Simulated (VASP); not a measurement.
Energy against volume of TaC (rock salt). Method: LDA (Ceperley-Alder, Perdew-Zunger), VASP's LDA PAW potentials (set 64) (plane waves; VASP). Settings: 520 eV cut-off, 14×14×14 Γ-centred mesh, first-order Methfessel-Paxton smearing of 0.10 eV, potentials Ta_pv C.

```
V (Å³/atom)  E (eV/atom)
-----------  -----------
10.480         -12.13087
10.804         -12.14247
11.128         -12.13230
11.452         -12.10351
```

Task: Fit these four points and predict the energy of the run at 10.156 Å³/atom.

Result: A cubic in V^(−2/3), the third-order Birch-Murnaghan form, passes through the four points with V0 = 10.81 Å³/atom and B0 = 358 GPa, and gives -12.0938 eV/atom there. The run gave -12.0938 eV/atom, -0.1 meV/atom from the fit; all five points give B0 = 358 GPa.

The compound is TaC in the rock salt structure. It was relaxed first.
